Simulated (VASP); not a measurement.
A 63-atom supercell of SiC (zinc blende) holds Mo on the Si site with a neighbouring C vacancy in charge state +0. It is relaxed twice at fixed cell: without spin polarisation (0 μB, closed shell, so no open-shell singlet is tried), and spin-polarised with the total moment held at 2 μB. The numbers are results of PBE GGA, VASP's PBE PAW potentials (set 64) (plane waves; VASP), not measurements. Settings: PREC = Normal, LREAL = Auto, ISYM = 0, EDIFF = 1E-5, 400 eV cut-off, 1×1×1 Γ-centred mesh, Gaussian smearing of 0.050 eV, potentials Si C Mo.

The supercell is sampled at Γ alone, which is coarse: total energies, pressure and levels can be off, energies of defects by several tenths of an eV.

**Question.** Which spin state lies lower, and by how much?

**Answer.** The state with 2 μB lies lower, by 0.13 eV.

The cell is a supercell with a defect, built from SiC (zinc blende).
